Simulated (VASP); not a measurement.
# VCu$_{3}$S$_{4}$ (sg215): computed properties

These are PBEsol GGA, VASP's PBE PAW potentials (set 64) (plane waves; VASP 6.6.1) values and carry that method's errors.

```json
{
 "space_group": "P-43m (215)",
 "cell": "a = 5.309 Å, b = 5.309 Å, c = 5.309 Å, α = 90.00°, β = 90.00°, γ = 90.00°",
 "volume_per_atom": "18.70 Å^3/atom",
 "band gap (over mesh and band path)": "1.05 eV",
 "smallest direct gap (over mesh and band path)": "1.42 eV",
 "cell_moment": "0.00 μB",
 "band_edge_character": "indirect, R to X",
 "density": "4.10 g/cm³"
}
```

```xyz
8
Lattice="5.3086 0.0000 0.0000 0.0000 5.3086 0.0000 0.0000 0.0000 5.3086" Properties=species:S:1:pos:R:3 pbc="T T T"
V      0.0000     0.0000     0.0000
Cu     2.6543     0.0000     0.0000
Cu     0.0000     0.0000     2.6543
Cu     0.0000     2.6543     0.0000
S      1.2719     1.2719     1.2719
S      1.2719     4.0367     4.0367
S      4.0367     1.2719     4.0367
S      4.0367     4.0367     1.2719
```

The compound is VCu3S4 in the sg215 structure. It was relaxed first. Symmetry was kept, so distortions that lower it aren't found.
